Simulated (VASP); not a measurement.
Calculation: TPSS meta-GGA, VASP's PBE PAW potentials (set 64) (plane waves; VASP 6.6.1).

VASP input:

### POSCAR
```
MgS
1
    0.0000000000     2.5818588785     2.5818588785
    2.5818588785     0.0000000000     2.5818588785
    2.5818588785     2.5818588785     0.0000000000
Mg S
1 1
Direct
  0.0000000000   0.0000000000   0.0000000000
  0.5000000000   0.5000000000   0.5000000000
```

KPOINTS:
```
Automatic mesh
0
Gamma
9 9 9
0 0 0
```

INCAR:
```
SYSTEM  =  MgS
PREC  =  Accurate; ENCUT  =  520; LREAL  =  F
LASPH  =  T
EDIFF  =  1E-7; NELM  =  100; ALGO  =  Normal
LMIXTAU  =  T
ISMEAR  =  0; SIGMA  =  0.05
METAGGA  =  TPSS
ISIF  =  2
LWAVE  =  F; LCHARG  =  F
```

POTCAR, in this order: Mg S (PBE.64 set). Program: vasp_std.

**Question.** What will the output report for the number of irreducible k-points (NKPTS), largest plane-wave count, number of space-group operations, FFT grid (NGX, NGY, NGZ)?

**Answer.** 
The number of irreducible k-points (NKPTS) comes out as 35. The largest plane-wave count comes out as 944 and the number of space-group operations is 48. The FFT grid (NGX, NGY, NGZ) is 28 × 28 × 28.

The compound is MgS in the rock salt structure. This cell is one point of a volume scan, at 0.97 of the reference volume.
